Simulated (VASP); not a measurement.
Calculation: PBEsol GGA, VASP's PBE PAW potentials (set 64) (plane waves; VASP 6.6.1).

A VASP calculation is set up with these files.

**KPOINTS**
```
k-points along high-symmetry lines
10
Line-mode
Reciprocal
  0.000000   0.000000   0.000000 ! GAMMA
  0.500000   0.000000   0.000000 ! M

  0.500000   0.000000   0.000000 ! M
  0.333333   0.333333   0.000000 ! K

  0.333333   0.333333   0.000000 ! K
  0.000000   0.000000   0.000000 ! GAMMA

  0.000000   0.000000   0.000000 ! GAMMA
  0.000000   0.000000   0.500000 ! A

  0.000000   0.000000   0.500000 ! A
  0.500000   0.000000   0.500000 ! L

  0.500000   0.000000   0.500000 ! L
  0.333333   0.333333   0.500000 ! H

  0.333333   0.333333   0.500000 ! H
  0.000000   0.000000   0.500000 ! A

  0.500000   0.000000   0.500000 ! L
  0.500000   0.000000   0.000000 ! M

  0.333333   0.333333   0.500000 ! H
  0.333333   0.333333   0.000000 ! K
```

**POSCAR**
```
PtTe2
1.0
  2.0234623432  -3.5047392037   0.0000000000
  2.0234623432   3.5047392037   0.0000000000
  0.0000000000   0.0000000000   5.1150783202
Te Pt
2 1
Cart
  2.0234623432   1.1682487377   1.3444837887
  2.0234623432  -1.1682487377   3.7705945315
  0.0000000000   0.0000000000   5.1150783202
```

### INCAR
```
# general
SYSTEM =PtTe2
PREC   =Accurate
ENCUT  =520
LREAL  =.FALSE.
LASPH  =.TRUE.
ICHARG =11

# electronic loop
EDIFF  =1E-7
NELM   =100
ALGO   =Normal
LMAXMIX=6

# smearing
ISMEAR =0
SIGMA  =0.05

# functional
GGA    =PS

# output
LWAVE  =.FALSE.
LCHARG =.FALSE.
LORBIT =11
```

POTCAR, in this order: Te Pt (PBE.64 set). Program: vasp_std. Read from the step before: CHGCAR.

What VASP printed:

**OSZICAR**
```
       N       E                     dE             d eps       ncg     rms          rms(c)
DAV:   1     0.109201932072E+03    0.10920E+03   -0.94375E+03  2700   0.124E+03
DAV:   2    -0.102918953273E+02   -0.11949E+03   -0.11664E+03  3435   0.219E+02
DAV:   3    -0.147263208410E+02   -0.44344E+01   -0.43351E+01  3344   0.437E+01
DAV:   4    -0.147863324485E+02   -0.60012E-01   -0.59878E-01  3605   0.554E+00
DAV:   5    -0.147872209349E+02   -0.88849E-03   -0.88848E-03  3373   0.572E-01
DAV:   6    -0.147872548963E+02   -0.33961E-04   -0.33962E-04  4021   0.866E-02
DAV:   7    -0.147872555971E+02   -0.70084E-06   -0.70066E-06  3171   0.975E-03
DAV:   8    -0.147872556280E+02   -0.30856E-07   -0.31306E-07  2889   0.176E-03
   1 F= -.14787256E+02 E0= -.14786091E+02  d E =-.232876E-02
```

### OUTCAR
```
 val. band max:        8.6256307747   @ k =   0.4259   0.1481   0.0000

 cond. band min:       8.6411868215   @ k =   0.0000   0.0000   0.2778



 k-point     1 :       0.0000    0.0000    0.0000
  band No.  band energies     occupation
      1      -5.4402      2.00000
      2      -1.8466      2.00000
      3       1.9097      2.00000
      4       2.9364      2.00000
      5       2.9364      2.00000
      6       4.9310      2.00000
      7       4.9310      2.00000
      8       6.0329      2.00000
      9       8.1899      2.00000
     10       8.1900      2.00000
     11       9.5653      0.00000
     12       9.5653      0.00000
     13      10.3141      0.00000
     14      11.1844      0.00000
     15      12.8339      0.00000

 k-point     2 :       0.0556    0.0000    0.0000
  band No.  band energies     occupation
      1      -5.4066      2.00000
      2      -1.8690      2.00000
      3       1.9487      2.00000
      4       2.9549      2.00000
      5       2.9671      2.00000
      6       4.9039      2.00000
      7       4.9144      2.00000
      8       5.9928      2.00000
      9       7.9117      2.00000
     10       8.0597      2.00000
     11       9.3089      0.00000
     12       9.6801      0.00000
     13      10.4610      0.00000
     14      11.4586      0.00000
     15      13.0241      0.00000

 k-point     3 :       0.1111    0.0000    0.0000
  band No.  band energies     occupation
      1      -5.3066      2.00000
      2      -1.9340      2.00000
      3       2.0638      2.00000
      4       3.0092      2.00000
      5       3.0558      2.00000
      6       4.8128      2.00000
      7       4.8689      2.00000
      8       5.8581      2.00000
      9       7.3365      2.00000
     10       7.7535      2.00000
     11       8.8695      0.00000
     12       9.9407      0.00000
     13      10.5730      0.00000
     14      12.0548      0.00000
     15      13.3481      0.00000

...
```

The density is held fixed in this step, so its total energy and stress have no physical meaning. Unless said otherwise, spin-orbit coupling is left out, though it shifts the bands of the heavy elements here.

The compound is PtTe2 in the 1T layered structure. It was relaxed first.
